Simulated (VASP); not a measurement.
Data:

```yaml
crystal:
  lattice:
    - [0.00000, 2.25271, 2.25271]
    - [2.25271, 0.00000, 2.25271]
    - [2.25271, 2.25271, 0.00000]
  atoms:
    - { symbol: Ga, position: [0.00000, 0.00000, 0.00000] }
    - { symbol: N, position: [0.25000, 0.25000, 0.25000] }
```

Method: r2SCAN meta-GGA, VASP's PBE PAW potentials (set 64) (plane waves; VASP). Settings: 600 eV cut-off, 10×10×10 Γ-centred mesh, Gaussian smearing of 0.050 eV, potentials Ga_d N.

Each row applies one change to this cell, which was relaxed at other settings and keeps the small stress of the first row; at a fixed cut-off the stress holds a Pulay part, so it need not integrate to ΔE exactly. Stress is in GPa, positive when the cell is compressed; gaps are those on the k-mesh, and 0.00 means metallic. In the shear row the atoms are held at their fractional positions, so its stress and energy are clamped-ion values, larger than with relaxed atoms; in the other rows symmetry leaves no force on the atoms.

| change | ΔE (meV/atom) | σxx | σyy | σzz | largest shear component, with its sign (GPa) | gap (eV) |
|---|---|---|---|---|---|---|
| none | 0.0 | 0.18 | 0.18 | 0.18 | 0.00 | 2.13 |
| isotropic strain of +3.0 % | 50.1 | -14.30 | -14.30 | -14.30 | 0.00 | 1.54 |
| shear strain γ_xz = +1.5 % | 1.6 | 0.24 | 0.21 | 0.24 | -3.01 | 2.09 |
| uniaxial strain of +1.0 % along y | 0.8 | -1.30 | -2.66 | -1.30 | 0.00 | 2.04 |
| biaxial strain of -1.5 % in the xy plane | 7.8 | 7.12 | 7.12 | 5.13 | 0.00 | 2.30 |
| isotropic strain of -2.0 % | 28.0 | 13.61 | 13.61 | 13.61 | 0.00 | 2.53 |

Failed runs are left out, and for metals the shear rows, which the mesh's noise covers.

The compound is GaN in the zinc blende structure, a metastable form; wurtzite is the usual one.
